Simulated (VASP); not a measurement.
Method: PBE GGA, VASP's PBE PAW potentials (set 64) (plane waves; VASP).

The input files of a VASP run:

POSCAR:
```
Cr
1
    2.8800000000     0.0000000000     0.0000000000
    0.0000000000     2.8800000000     0.0000000000
    0.0000000000     0.0000000000     2.8800000000
Cr
2
Direct
  0.0000000000   0.0000000000   0.0000000000
  0.5000000000   0.5000000000   0.5000000000
```

**INCAR**
```
SYSTEM = Cr
PREC = Accurate
ENCUT = 400
EDIFF = 1E-6
NELM = 100
ALGO = Normal
LREAL = .FALSE.
LASPH = .TRUE.
ISMEAR = 1
SIGMA = 0.1
GGA = PE
LMAXMIX = 4
ISPIN = 2
MAGMOM = 1.5 -1.5
LORBIT = 10
LWAVE = .FALSE.
LCHARG = .FALSE.
ISIF = 2
KSPACING = 0.6
KGAMMA = .TRUE.
```

POTCAR, in this order: Cr_pv (PBE.64 set). Program: vasp_std.

Output

### OUTCAR
```
 ion  position               nearest neighbor table
   1  0.000  0.000  0.000-   2 2.49   2 2.49   2 2.49   2 2.49   2 2.49   2 2.49   2 2.49   2 2.49
  LATTYP: Found a simple cubic cell.
 ALAT       =     2.8800000000
 Subroutine PRICEL returns following result:
  LATTYP: Found a body centered cubic cell.
 ALAT       =     2.8800000000
 Subroutine GETGRP returns: Found 48 space group operations
The static configuration has the point symmetry O_h .
The dynamic configuration has the point symmetry O_h .
The overall configuration has the point symmetry O_h .
 Subroutine INISYM returns: Found 48 space group operations
 Subroutine IBZKPT returns following result:
 Found     10 irreducible k-points:

 Following reciprocal coordinates:
            Coordinates               Weight
  0.000000  0.000000  0.000000      1.000000
  0.250000  0.000000  0.000000      6.000000
  0.500000  0.000000  0.000000      3.000000
  0.250000  0.250000  0.000000     12.000000
  0.500000  0.250000  0.000000     12.000000
  0.500000  0.500000  0.000000      3.000000
  0.250000  0.250000  0.250000      8.000000
  0.500000  0.250000  0.250000     12.000000
...
```

OSZICAR:
```
       N       E                     dE             d eps       ncg     rms          rms(c)
DAV:   1     0.200074049894E+03    0.20007E+03   -0.12501E+04   648   0.153E+03
DAV:   2    -0.155546223692E+02   -0.21563E+03   -0.21362E+03   704   0.460E+02
DAV:   3    -0.220514475696E+02   -0.64968E+01   -0.64873E+01   792   0.944E+01
DAV:   4    -0.221425995102E+02   -0.91152E-01   -0.91143E-01   784   0.106E+01
DAV:   5    -0.221449692016E+02   -0.23697E-02   -0.23697E-02   856   0.150E+00    0.182E+01
DAV:   6    -0.190744669683E+02    0.30705E+01   -0.18881E+01   672   0.522E+01    0.474E+00
DAV:   7    -0.191058043897E+02   -0.31337E-01   -0.35451E-01   656   0.696E+00    0.288E+00
DAV:   8    -0.191088030452E+02   -0.29987E-02   -0.25209E-02   896   0.204E+00    0.123E+00
DAV:   9    -0.191081476080E+02    0.65544E-03   -0.62462E-02   784   0.206E+00    0.263E-01
DAV:  10    -0.191101155431E+02   -0.19679E-02   -0.14198E-02   720   0.659E-01    0.257E-01
DAV:  11    -0.191112255736E+02   -0.11100E-02   -0.10353E-02   784   0.669E-01    0.198E-01
DAV:  12    -0.191124238651E+02   -0.11983E-02   -0.22814E-02   784   0.946E-01    0.136E-01
DAV:  13    -0.191136267474E+02   -0.12029E-02   -0.82527E-02   784   0.187E+00    0.100E-01
DAV:  14    -0.191140310858E+02   -0.40434E-03   -0.10900E-01   784   0.221E+00    0.947E-02
DAV:  15    -0.191145171043E+02   -0.48602E-03   -0.13666E-03   672   0.463E-01    0.638E-02
DAV:  16    -0.191145382643E+02   -0.21160E-04   -0.21799E-05   944   0.582E-02    0.410E-02
DAV:  17    -0.191145331977E+02    0.50666E-05   -0.24683E-04   784   0.146E-01    0.385E-02
DAV:  18    -0.191145365974E+02   -0.33996E-05   -0.30216E-04   800   0.144E-01    0.233E-02
DAV:  19    -0.191145382150E+02   -0.16176E-05   -0.16050E-04   752   0.887E-02    0.717E-03
DAV:  20    -0.191145383290E+02   -0.11405E-06   -0.66392E-05   776   0.670E-02    0.232E-03
DAV:  21    -0.191145382984E+02    0.30659E-07   -0.38161E-05   768   0.454E-02    0.174E-03
DAV:  22    -0.191145383985E+02   -0.10008E-06   -0.81550E-06   512   0.217E-02
   1 F= -.19114538E+02 E0= -.19114924E+02  d E =0.115719E-02  mag=     0.0000
```

OUTCAR:
```
------------------------ aborting loop because EDIFF is reached ----------------------------------------
  FORCE on cell =-STRESS in cart. coord.  units (eV):
  Direction    XX          YY          ZZ          XY          YZ          ZX
  --------------------------------------------------------------------------------------
  Total       -1.7275010     -1.7275010     -1.7275010     -0.0000000      0.0000000      0.0000000
  in kB     -115.8647757   -115.8647757   -115.8647757     -0.0000000      0.0000000      0.0000000
  external PRESSURE =    -115.8647757 kB  Pullay stress =       0.0000000 kB
  volume of cell :       23.89
      direct lattice vectors                 reciprocal lattice vectors
     2.880000000  0.000000000  0.000000000     0.347222222  0.000000000  0.000000000
     0.000000000  2.880000000  0.000000000     0.000000000  0.347222222  0.000000000
     0.000000000  0.000000000  2.880000000     0.000000000  0.000000000  0.347222222
 POSITION                                       TOTAL-FORCE (eV/Angst)
 -----------------------------------------------------------------------------------
      0.00000      0.00000      0.00000         0.000000     -0.000000      0.000000
      1.44000      1.44000      1.44000         0.000000      0.000000      0.000000
 -----------------------------------------------------------------------------------
    total drift:                               -0.000000      0.000000      0.000000
  FREE ENERGIE OF THE ION-ELECTRON SYSTEM (eV)
  ---------------------------------------------------
  free  energy   TOTEN  =       -19.1145383985 eV

  energy  without entropy=      -19.1156955854  energy(sigma->0) =      -19.11492413

 total charge

# of ion       s       p       d       tot
------------------------------------------
    1        0.424   6.371   4.199  10.995
    2        0.424   6.371   4.199  10.995
--------------------------------------------------
tot          0.849  12.742   8.398  21.990

 magnetization (x)

# of ion       s       p       d       tot
------------------------------------------
    1        0.002   0.001   0.142   0.144
    2       -0.002  -0.001  -0.142  -0.144
--------------------------------------------------
tot          0.000   0.000   0.000   0.000
```
(Selected blocks of OUTCAR.)

File OUTCAR:
```
 val. band max:       10.2338042298   @ k =   0.5000   0.0000   0.0000

 cond. band min:      10.7952603434   @ k =   0.2500   0.0000   0.0000


 Fermi energy:        10.3095894258

 spin component 1

 k-point     1 :       0.0000    0.0000    0.0000
  band No.  band energies     occupation
      1     -32.7715      1.00000
      2     -32.7715      1.00000
      3     -32.7715      1.00000
      4     -32.1823      1.00000
      5     -32.1823      1.00000
      6     -32.1823      1.00000
      7       2.7668      1.00000
      8       6.4274      1.00000
      9       6.4274      1.00000
     10       9.6865      1.00000
     11       9.6865      1.00000
     12       9.6865      1.00000
     13      11.6611     -0.00000
     14      11.6611     -0.00000
     15      12.9013      0.00000
     16      12.9013      0.00000

 k-point     2 :       0.2500    0.0000    0.0000
  band No.  band energies     occupation
      1     -32.7653      1.00000
      2     -32.6863      1.00000
      3     -32.6863      1.00000
      4     -32.3390      1.00000
      5     -32.2570      1.00000
      6     -32.2570      1.00000
      7       4.0308      1.00000
      8       6.9990      1.00000
      9       7.0971      1.00000
     10       9.6801      1.00000
     11       9.6801      1.00000
     12      10.1174      1.01020
     13      10.7953     -0.00000
     14      11.6393     -0.00000
     15      11.6393     -0.00000
     16      11.9794     -0.00000

 k-point     3 :       0.5000    0.0000    0.0000
  band No.  band energies     occupation
      1     -32.6998      1.00000
      2     -32.5565      1.00000
      3     -32.5387      1.00000
      4     -32.5387      1.00000
      5     -32.3944      1.00000
      6     -32.3944      1.00000
      7       6.6052      1.00000
      8       6.6388      1.00000
      9       8.7965      1.00000
     10       8.8932      1.00000
     11      10.1005      1.00590
...
```

The compound is Cr in the bcc, AFM order structure. The cell was not relaxed at this level. The run is one of a series of settings (KGAMMA = .TRUE., KSPACING = 0.6, KPOINTS file removed against the base run), some of them coarse on purpose. This one is coarse: KSPACING = 0.6 gives only a 4×4×4 k-mesh. Cr is a metal, so the gap between the printed band edges is an artefact of that mesh, and the small site moments and the pressure aren't converged values for antiferromagnetic Cr.
